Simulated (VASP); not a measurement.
# BF3 on Si(100), buckled dimers, part 2 of 11

Aim: how strongly BF3 binds to Si(100), buckled dimers, and how it shifts the vacuum level. The molecule starts over a lower dimer atom site, upright.

VASP 6.6.1, plane waves and PAW; the level of theory is named at each step.

So far: Starting point; Relaxing the slab.

## (2) Relaxing the slab (continued)

Level of this step: PBE with D3(BJ); plane waves and PAW (Si, H) (VASP).

Step by step:

```csv
step,energy less that of the first step (eV),largest force (eV/Å)
1,0.0000,1.3271
2,-0.4055,0.9853
3,-0.7588,0.9780
4,-0.8306,0.6798
5,-0.8377,0.6756
6,-0.9550,0.4173
7,-0.9869,0.4840
8,-1.0487,0.2949
9,-1.0593,0.3419
10,-1.0815,0.1487
11,-1.0871,0.1378
12,-1.0947,0.1027
13,-1.0949,0.1103
14,-1.0995,0.0568
15,-1.0998,0.0626
16,-1.1019,0.0500
17,-1.1026,0.0571
18,-1.1035,0.0282
```

The atoms that moved most (Å):

```csv
atom,dx,dy,dz,length
Si23,0.000,-0.229,-0.200,0.304
Si22,0.000,0.229,-0.200,0.304
Si21,0.000,-0.130,-0.179,0.222
Si24,0.000,0.130,-0.179,0.222
Si18,-0.114,0.091,0.015,0.147
Si17,0.114,0.091,0.015,0.147
Si19,-0.114,-0.091,0.015,0.147
Si20,0.114,-0.091,0.015,0.147
```

Final coordinates:

```cif
data_structure
_symmetry_space_group_name_H-M 'P 1'
_symmetry_Int_Tables_number 1
_cell_length_a 7.7075
_cell_length_b 7.7075
_cell_length_c 26.7979
_cell_angle_alpha 90.000
_cell_angle_beta 90.000
_cell_angle_gamma 90.000
_cell_volume 1591.93
loop_
_atom_site_label
_atom_site_type_symbol
_atom_site_fract_x
_atom_site_fract_y
_atom_site_fract_z
_atom_site_occupancy
Si1 Si 0.00000 0.00000 0.31729 1
Si2 Si 0.50000 0.00000 0.31729 1
Si3 Si 0.00000 0.50000 0.31729 1
Si4 Si 0.50000 0.50000 0.31729 1
Si5 Si 0.25000 0.00000 0.36814 1
Si6 Si 0.75000 0.00000 0.36814 1
Si7 Si 0.25000 0.50000 0.36814 1
Si8 Si 0.75000 0.50000 0.36814 1
Si9 Si 0.25000 0.24866 0.41600 1
Si10 Si 0.75000 0.25134 0.41600 1
Si11 Si 0.25000 0.74895 0.42126 1
Si12 Si 0.75000 0.75105 0.42126 1
Si13 Si 0.00000 0.25000 0.46477 1
Si14 Si 0.50000 0.25000 0.46477 1
Si15 Si 0.00000 0.75000 0.47380 1
Si16 Si 0.50000 0.75000 0.47380 1
Si17 Si 0.01479 0.01184 0.52121 1
Si18 Si 0.48521 0.01184 0.52121 1
Si19 Si 0.98521 0.48816 0.52121 1
Si20 Si 0.51479 0.48816 0.52121 1
Si21 Si 0.25000 0.08043 0.57601 1
Si22 Si 0.75000 0.12702 0.54911 1
Si23 Si 0.25000 0.37298 0.54911 1
Si24 Si 0.75000 0.41957 0.57601 1
H25 H 0.00000 0.14306 0.27987 1
H26 H 0.00000 0.85694 0.27987 1
H27 H 0.50000 0.14306 0.27987 1
H28 H 0.50000 0.85694 0.27987 1
H29 H 0.00000 0.64306 0.27987 1
H30 H 0.00000 0.35694 0.27987 1
H31 H 0.50000 0.64306 0.27987 1
H32 H 0.50000 0.35694 0.27987 1
```

This step gave:

```
electronic cycles              : 160
electrons                      : 104
free energy (TOTEN)            : -156.7571 eV
Fermi energy                   : -1.662 eV
metallic                       : no
dipole moment                  : 0, 0, 0.02652 e·Å
gap on the k-mesh              : 0.2352 eV
least direct gap on the k-mesh : 0.4823 eV
```

The run ended after 18 ionic steps, 1.103 eV below its first step, once the forces on the free atoms met EDIFFG = -0.03.

VASP counts the dipole in electrons times Å, so a positive number points the physical dipole along −c.

## (3) Vacuum level and density of states

A static run writes the electrostatic potential without exchange and correlation (LVHAR), which is flat in the vacuum and gives the level to count from. The dipole correction cancels the field that unlike faces would set up across the vacuum.

File INCAR:

```
SYSTEM = Si3H
PREC = Normal
ENCUT = 400
EDIFF = 1E-06
NELM = 120
ISMEAR = 0
SIGMA = 0.05
LREAL = Auto
ALGO = Fast
GGA = PE
IVDW = 12
NBANDS = 80
LORBIT = 11
LWAVE = .FALSE.
LCHARG = .TRUE.
LASPH = .TRUE.
IDIPOL = 3
LDIPOL = .TRUE.
DIPOL = 0.5 0.5 0.402
LVHAR = .TRUE.
LVACPOTAV = .TRUE.
LELF = .TRUE.
NEDOS = 1500
```

File POSCAR:

```
Si3H
1.0
    7.7074639149      0.0000000000      0.0000000000
    0.0000000000      7.7074639149      0.0000000000
    0.0000000000      0.0000000000     26.7979100000
Si H
24 8
Direct
    0.0000000000      0.0000000000      0.3172922800
    0.5000000000      0.0000000000      0.3172922800
    0.0000000000      0.5000000000      0.3172922800
    0.5000000000      0.5000000000      0.3172922800
    0.2500000000      0.0000000000      0.3681358000
    0.7500000000      0.0000000000      0.3681358000
    0.2500000000      0.5000000000      0.3681358000
    0.7500000000      0.5000000000      0.3681358000
    0.2500000000      0.2486575621      0.4160019109
    0.7500000000      0.2513424379      0.4160019109
    0.2500000000      0.7489512859      0.4212588816
    0.7500000000      0.7510487141      0.4212588816
    0.0000000000      0.2500000000      0.4647686733
    0.5000000000      0.2500000000      0.4647686733
    0.0000000000      0.7500000000      0.4737971646
    0.5000000000      0.7500000000      0.4737971646
    0.0147899146      0.0118433103      0.5212090151
    0.4852100854      0.0118433103      0.5212090151
    0.9852100854      0.4881566897      0.5212090151
    0.5147899146      0.4881566897      0.5212090151
    0.2500000000      0.0804277412      0.5760085119
    0.7500000000      0.1270188425      0.5491052725
    0.2500000000      0.3729811575      0.5491052725
    0.7500000000      0.4195722588      0.5760085119
    0.0000000000      0.1430561400      0.2798725700
    0.0000000000      0.8569438600      0.2798725700
    0.5000000000      0.1430561400      0.2798725700
    0.5000000000      0.8569438600      0.2798725700
    0.0000000000      0.6430561400      0.2798725700
    0.0000000000      0.3569438600      0.2798725700
    0.5000000000      0.6430561400      0.2798725700
    0.5000000000      0.3569438600      0.2798725700
```

File KPOINTS:

```
Automatic mesh
0
Gamma
3 3 1
0 0 0
```

The projector-augmented-wave data sets are Si and H (PBE family, release 64).

Run with:

```
> mpirun -np 8 vasp_std
```

The program printed:

```text
[banner, memory and clock lines left out]
running    8 mpi-ranks, on    1 nodes
 distrk:  each k-point on    8 cores,    1 groups
 distr:  one band on    1 cores,    8 groups

 POSCAR found type information on POSCAR SiH
 POSCAR found :  2 types and      32 ions
|                                                                             |
|           W    W    AA    RRRRR   N    N  II  N    N   GGGG   !!!           |
|           W    W   A  A   R    R  NN   N  II  NN   N  G    G  !!!           |
|           W    W  A    A  R    R  N N  N  II  N N  N  G       !!!           |
|           W WW W  AAAAAA  RRRRR   N  N N  II  N  N N  G  GGG   !            |
|           WW  WW  A    A  R   R   N   NN  II  N   NN  G    G                |
|           W    W  A    A  R    R  N    N  II  N    N   GGGG   !!!           |
|                                                                             |
|     For optimal performance we recommend to set                             |
|       NCORE = 2 up to number-of-cores-per-socket                            |
|     NCORE specifies how many cores store one orbital (NPAR=cpu/NCORE).      |
|     This setting can greatly improve the performance of VASP for DFT.       |
|     The default, NCORE=1 might be grossly inefficient on modern             |
|     multi-core architectures or massively parallel machines. Do your        |
|     Unfortunately you need to use the default for GW and RPA                |
|     calculations (for HF NCORE is supported but not extensively tested      |
|     yet).                                                                   |
|                                                                             |

 LDA part: xc-table for (Slater+PW92), standard interpolation
 POSCAR, INCAR and KPOINTS ok, starting setup
 FFT: planning ... GRIDC
 FFT: planning ... GRID_SOFT
 FFT: planning ... GRID
 WAVECAR not read
 entering main loop
       N       E                     dE             d eps       ncg     rms          rms(c)
DAV:   1     0.456771081659E+03    0.45677E+03   -0.28047E+04   640   0.754E+02
DAV:   2    -0.101112438803E+03   -0.55788E+03   -0.53636E+03   904   0.164E+02
DAV:   3    -0.154168321923E+03   -0.53056E+02   -0.52303E+02   768   0.502E+01
DAV:   4    -0.155943191697E+03   -0.17749E+01   -0.17678E+01   928   0.110E+01
DAV:   5    -0.156010899301E+03   -0.67708E-01   -0.67667E-01   904   0.206E+00    0.191E+01
RMM:   6    -0.152050889229E+03    0.39600E+01   -0.28132E+00   727   0.310E+00    0.112E+01
RMM:   7    -0.150592830544E+03    0.14581E+01   -0.50951E+00   721   0.462E+00    0.154E+00
RMM:   8    -0.150550792765E+03    0.42038E-01   -0.45236E-01   799   0.191E+00    0.852E-01
RMM:   9    -0.150531760283E+03    0.19032E-01   -0.16084E-01   804   0.100E+00    0.335E-01
RMM:  10    -0.150532724689E+03   -0.96441E-03   -0.41962E-02   909   0.497E-01    0.275E-01
RMM:  11    -0.150531400412E+03    0.13243E-02   -0.72354E-03   809   0.227E-01    0.121E-01
RMM:  12    -0.150531150249E+03    0.25016E-03   -0.48020E-03   819   0.161E-01    0.622E-02
RMM:  13    -0.150532734106E+03   -0.15839E-02   -0.13843E-03   840   0.963E-02    0.340E-02
RMM:  14    -0.150534086433E+03   -0.13523E-02   -0.65660E-04   815   0.591E-02    0.209E-02
RMM:  15    -0.150535029726E+03   -0.94329E-03   -0.28514E-04   868   0.372E-02    0.138E-02
RMM:  16    -0.150535529284E+03   -0.49956E-03   -0.72237E-05   805   0.203E-02    0.835E-03
RMM:  17    -0.150535874970E+03   -0.34569E-03   -0.28853E-05   795   0.131E-02    0.455E-03
RMM:  18    -0.150536068036E+03   -0.19307E-03   -0.14180E-05   732   0.828E-03    0.328E-03
RMM:  19    -0.150536231578E+03   -0.16354E-03   -0.14153E-05   758   0.667E-03    0.116E-03
RMM:  20    -0.150536264274E+03   -0.32697E-04   -0.33343E-06   662   0.373E-03    0.109E-03
RMM:  21    -0.150536289888E+03   -0.25614E-04   -0.16644E-06   638   0.246E-03    0.585E-04
RMM:  22    -0.150536302051E+03   -0.12163E-04   -0.62027E-07   568   0.159E-03    0.425E-04
RMM:  23    -0.150536310966E+03   -0.89144E-05   -0.52982E-07   556   0.120E-03    0.342E-04
RMM:  24    -0.150536313722E+03   -0.27561E-05   -0.12664E-07   377   0.814E-04    0.156E-04
RMM:  25    -0.150536314572E+03   -0.85041E-06   -0.38277E-08   284   0.663E-04
|                                                                             |
|           W    W    AA    RRRRR   N    N  II  N    N   GGGG   !!!           |
|           W    W   A  A   R    R  NN   N  II  NN   N  G    G  !!!           |
|           W    W  A    A  R    R  N N  N  II  N N  N  G       !!!           |
|           W WW W  AAAAAA  RRRRR   N  N N  II  N  N N  G  GGG   !            |
|           WW  WW  A    A  R   R   N   NN  II  N   NN  G    G                |
|           W    W  A    A  R    R  N    N  II  N    N   GGGG   !!!           |
|                                                                             |
|     Did not find any points to average over, which means that no vacuum     |
|     field-free region was found. Please increase the size of  your cell     |
|     in the dimension of the dipole correction to obtain accurate            |
|     workfunction values.                                                    |
|                                                                             |

   1 F= -.15675713E+03 E0= -.15675711E+03  d E =-.493265E-04
```

Elapsed: 81 s, on 8 MPI ranks of AMD EPYC 7R43, shared host; peak memory 1.9 GiB.

Parts of OUTCAR (step 3):

```text
 Found      4 irreducible k-points:

   NELECT =     104.0000    total number of electrons

 dipolmoment           0.000000      0.000000      0.025872 electrons x Angstroem

 E-fermi :  -1.6615

 k-point     1 :       0.0000    0.0000    0.0000
  band No.  band energies     occupation
    ...
     48      -2.4257      2.00000
     49      -2.3233      2.00000
     50      -2.2785      2.00000
     51      -2.0517      2.00000
     52      -2.0330      2.00000
     53      -1.5509      0.00175
     54      -0.7130      0.00000
     55      -0.6320      0.00000
     56      -0.5429      0.00000
     57      -0.3251      0.00000
    ...

 k-point     2 :       0.3333    0.0000    0.0000
  band No.  band energies     occupation
    ...
     48      -2.7599      2.00000
     49      -2.4090      2.00000
     50      -2.3379      2.00000
     51      -2.2153      2.00000
     52      -1.8722      2.00000
     53      -0.9310      0.00000
     54      -0.7860      0.00000
     55      -0.1300      0.00000
     56       0.0629      0.00000
     57       0.2712      0.00000
    ...

 Edisp (eV)   -6.22082

  Total      -4.30385     5.50705    -5.23540     0.00000     0.00000     0.00000
  in kB      -4.33155     5.54250    -5.26911     0.00000     0.00000     0.00000
  external pressure =       -1.35 kB  Pullay stress =        0.00 kB

 POSITION                                       TOTAL-FORCE (eV/Angst)
 -----------------------------------------------------------------------------------
      0.00000      0.00000      8.50277         0.001602     -0.157293     -0.317716
      3.85373      0.00000      8.50277        -0.001602     -0.157293     -0.317716
      0.00000      3.85373      8.50277        -0.001602      0.157293     -0.317716
      3.85373      3.85373      8.50277         0.001602      0.157293     -0.317716
      1.92687      0.00000      9.86527         0.000000     -0.459502     -0.322769
      5.78060      0.00000      9.86527         0.000000     -0.289138     -0.284067
      1.92687      3.85373      9.86527         0.000000      0.289138     -0.284067
      5.78060      3.85373      9.86527         0.000000      0.459502     -0.322769
      1.92687      1.91652     11.14798         0.000000      0.011673     -0.013200
      5.78060      1.93721     11.14798         0.000000     -0.011673     -0.013200
      1.92687      5.77252     11.28886         0.000000     -0.005438     -0.007101
      5.78060      5.78868     11.28886         0.000000      0.005438     -0.007101
      0.00000      1.92687     12.45483         0.000000      0.000000      0.023068
      3.85373      1.92687     12.45483         0.000000      0.000000      0.023068
      0.00000      5.78060     12.69677         0.000000      0.000000      0.002205
      3.85373      5.78060     12.69677         0.000000      0.000000      0.002205
      0.11399      0.09128     13.96731        -0.001159      0.027747     -0.006331
      3.73974      0.09128     13.96731         0.001159      0.027747     -0.006331
      7.59347      3.76245     13.96731         0.001159     -0.027747     -0.006331
      3.96772      3.76245     13.96731        -0.001159     -0.027747     -0.006331
      1.92687      0.61989     15.43582         0.000000      0.006922     -0.007413
      5.78060      0.97899     14.71487         0.000000     -0.014172     -0.019977
      1.92687      2.87474     14.71487         0.000000      0.014172     -0.019977
      5.78060      3.23384     15.43582         0.000000     -0.006922     -0.007413
      0.00000      1.10260      7.50000         0.005371      0.111980      0.336154
      0.00000      6.60486      7.50000        -0.011011     -0.092120      0.302520
      3.85373      1.10260      7.50000        -0.005371      0.111980      0.336154
      3.85373      6.60486      7.50000         0.011011     -0.092120      0.302520
      0.00000      4.95633      7.50000         0.011011      0.092120      0.302520
      0.00000      2.75113      7.50000        -0.005371     -0.111980      0.336154
      3.85373      4.95633      7.50000        -0.011011      0.092120      0.302520
      3.85373      2.75113      7.50000         0.005371     -0.111980      0.336154
 -----------------------------------------------------------------------------------
    total drift:                                0.000000      0.000000      0.009522

  FREE ENERGIE OF THE ION-ELECTRON SYSTEM (eV)
  ---------------------------------------------------
  free  energy   TOTEN  =      -156.7571304769 eV

  energy  without entropy=     -156.7570811505  energy(sigma->0) =     -156.75710581

 vacuum level on the upper side and lower side of the slab         3.352         3.273

 total charge
# of ion       s       p       d       tot
------------------------------------------
    1        0.744   0.996   0.000   1.740
    2        0.744   0.996   0.000   1.740
    3        0.744   0.996   0.000   1.740
    4        0.744   0.996   0.000   1.740
    5        0.745   0.950   0.000   1.695
    6        0.745   0.947   0.000   1.693
    7        0.745   0.947   0.000   1.693
    8        0.745   0.950   0.000   1.695
    9        0.754   0.969   0.000   1.722
   10        0.754   0.969   0.000   1.722
   11        0.749   0.908   0.000   1.657
   12        0.749   0.908   0.000   1.657
   13        0.763   0.919   0.000   1.682
   14        0.763   0.919   0.000   1.682
   15        0.749   0.904   0.000   1.654
   16        0.749   0.904   0.000   1.654
   17        0.757   0.904   0.000   1.661
   18        0.757   0.904   0.000   1.661
   19        0.757   0.904   0.000   1.661
   20        0.757   0.904   0.000   1.661
   21        0.824   0.811   0.000   1.635
   22        0.812   0.812   0.000   1.624
   23        0.812   0.812   0.000   1.624
   24        0.824   0.811   0.000   1.635
   25        0.569   0.016   0.000   0.585
   26        0.570   0.016   0.000   0.586
   27        0.569   0.016   0.000   0.585
   28        0.570   0.016   0.000   0.586
   29        0.570   0.016   0.000   0.586
   30        0.569   0.016   0.000   0.585
   31        0.570   0.016   0.000   0.586
   32        0.569   0.016   0.000   0.585
--------------------------------------------------
tot         22.847  22.166   0.000  45.013

[... 8 parts as in an earlier step ...]

[... 4 further parts left out ...]
```

This step gave:

```
electronic cycles                                 : 25
Fermi energy                                      : -1.661 eV
dipole moment                                     : 0, 0, 0.02587 e·Å
vacuum levels                                     : 3.352, 3.273 eV
ionisation potentials of the upper and lower face : 5.138, 5.059 eV
electron affinities of the upper and lower face   : 4.903, 4.824 eV
gap on the k-mesh                                 : 0.2349 eV
least direct gap on the k-mesh                    : 0.4821 eV
```

The density of states has structure finer than the step of the table below, so its rows give means over 1 eV, whole bins alone (the curve runs from -12.0 to 5.48 eV). Peaks (eV: height): total -2.2: 29.8, 3.3: 27.4, 3.6: 31.6, 4.4: 29.1; Si s -10.3: 6.19, -9.3: 8.71, -8.7: 6.29, -8.6: 7.92; Si p -2.2: 8.90, -1.7: 9.09, -1.4: 7.75, -1.0: 8.40; H s -4.8: 2.02, -4.1: 1.70, -3.9: 2.04, -2.2: 2.33.

Means over bins of 0.060 eV. The density of states by energy, zero at the valence-band top; means over each step; values in states/eV/cell:

```csv
energy (eV),total,Si s,Si p,H s
-11,2.65,1.10,0.0490,0.00988
-10,6.02,2.47,0.181,0.0728
-9,9.19,3.75,0.377,0.244
-8,7.59,2.96,0.412,0.363
-7,4.51,1.56,0.416,0.235
-6,8.90,2.62,1.23,0.307
-5,6.56,1.32,1.07,0.572
-4,9.69,0.941,2.22,0.825
-3,13.9,0.586,4.19,0.475
-2,18.8,0.475,6.25,0.977
-1,11.1,0.178,4.00,0.428
0,5.50,0.317,1.71,0.0390
1,3.94,0.242,0.940,0.0211
2,10.5,1.14,1.46,0.134
3,16.9,1.50,2.68,0.187
4,19.3,1.07,3.40,0.192
```

The planar average of the electrostatic potential oscillates, so the rows of the table below give means over windows of 1.34 Å about each position, cut where the curve ends. Its maxima inside the range that stand out by 2 % of the span (Å: eV): 9.2: -3.11, 10.5: -3.36, 11.9: -3.55, 13.2: -3.32. Its minima: 8.5: -7.17, 9.9: -7.76, 11.2: -7.67, 12.5: -7.38, 14.1: -9.12.

Zero at the Fermi level. Table of planar average of the electrostatic potential by height; means over each step:

```csv
height (Å),planar average of the electrostatic potential (eV)
0.67,4.93
2.01,4.93
3.35,4.93
4.69,4.93
6.03,4.83
7.37,1.70
8.71,-5.08
10.05,-5.68
11.39,-5.70
12.73,-5.50
14.07,-7.36
15.41,-2.79
16.75,4.16
18.09,4.98
19.43,5.01
20.77,5.01
22.11,5.01
23.45,5.01
24.79,4.94
26.13,4.93
```

Density of states in the PAW spheres, an atom over height of the layer and energy from the Fermi level.

Values in states/eV, 22 rows by 10 columns, each cell a mean:
```
0.000 0.000 0.003 0.006 0.002 0.011 0.002 0.011 0.066 0.017
0.001 0.008 0.014 0.039 0.011 0.081 0.007 0.052 0.098 0.209
0.008 0.069 0.060 0.157 0.062 0.194 0.050 0.128 0.224 0.438
0.028 0.085 0.144 0.125 0.080 0.080 0.068 0.128 0.128 0.171
0.048 0.128 0.173 0.222 0.237 0.172 0.254 0.202 0.239 0.261
0.104 0.257 0.225 0.250 0.220 0.237 0.267 0.292 0.257 0.234
0.114 0.364 0.330 0.202 0.257 0.266 0.260 0.286 0.189 0.253
0.149 0.344 0.343 0.307 0.363 0.252 0.268 0.239 0.174 0.212
0.084 0.250 0.262 0.221 0.282 0.188 0.253 0.174 0.179 0.122
0.066 0.201 0.264 0.250 0.235 0.195 0.214 0.197 0.186 0.145
0.055 0.160 0.197 0.237 0.196 0.249 0.210 0.193 0.173 0.134
0.108 0.230 0.146 0.147 0.126 0.160 0.171 0.155 0.116 0.088
0.122 0.190 0.076 0.039 0.030 0.063 0.059 0.065 0.065 0.065
0.078 0.094 0.050 0.076 0.088 0.103 0.111 0.149 0.187 0.167
0.083 0.088 0.041 0.131 0.051 0.124 0.053 0.091 0.115 0.095
0.044 0.062 0.119 0.111 0.160 0.083 0.112 0.153 0.141 0.122
0.027 0.068 0.181 0.156 0.215 0.093 0.135 0.108 0.162 0.159
0.042 0.131 0.221 0.214 0.144 0.251 0.152 0.193 0.134 0.108
0.050 0.149 0.196 0.142 0.151 0.166 0.161 0.074 0.060 0.078
0.040 0.093 0.113 0.052 0.054 0.098 0.188 0.069 0.106 0.161
0.017 0.058 0.090 0.052 0.089 0.043 0.057 0.074 0.049 0.053
0.039 0.209 0.047 0.084 0.150 0.193 0.105 0.107 0.192 0.164
```
Columns: height of the layer (Å) from 7.5 to 15.4 (not evenly spaced); rows upwards: energy from the Fermi level (eV) from -7.9 to 0.5.

Force (size) by element, in eV/Å:

```csv
element,atoms,mean,spread (r.m.s.),least,largest
Si,24,0.152,0.195,0.002,0.562
H,8,0.335,0.019,0.316,0.354
```

The atoms with the largest values:

```csv
atom,"x, y, z (Å)",force (eV/Å)
Si8,"5.78, 3.85, 9.87","0.000, 0.460, -0.323"
Si5,"1.93, 0.00, 9.87","0.000, -0.460, -0.323"
Si7,"1.93, 3.85, 9.87","0.000, 0.289, -0.284"
Si6,"5.78, 0.00, 9.87","0.000, -0.289, -0.284"
Si4,"3.85, 3.85, 8.50","0.002, 0.157, -0.318"
Si3,"0.00, 3.85, 8.50","-0.002, 0.157, -0.318"
Si2,"3.85, 0.00, 8.50","-0.002, -0.157, -0.318"
Si1,"0.00, 0.00, 8.50","0.002, -0.157, -0.318"
```

[end of part 2 of 11]

[Lines on the potential files, build, host, timing and source positions are cut from VASP's logs without a mark.]

[Logs are printed without paths, hosts, clocks, repeated set-up lines and the standing remarks that a program may print on its own settings, such as how far it seeks lower states.]

[Hosts, paths, dates, database ids (printed as entryN), source tags and the programs' standing remarks are cut or masked in the printed files.]

[Runs that stopped without an error message from VASP are left out.]

[In band tables of VASP the shares of atoms and orbitals are scaled to a sum of 1 inside the atoms' spheres.]
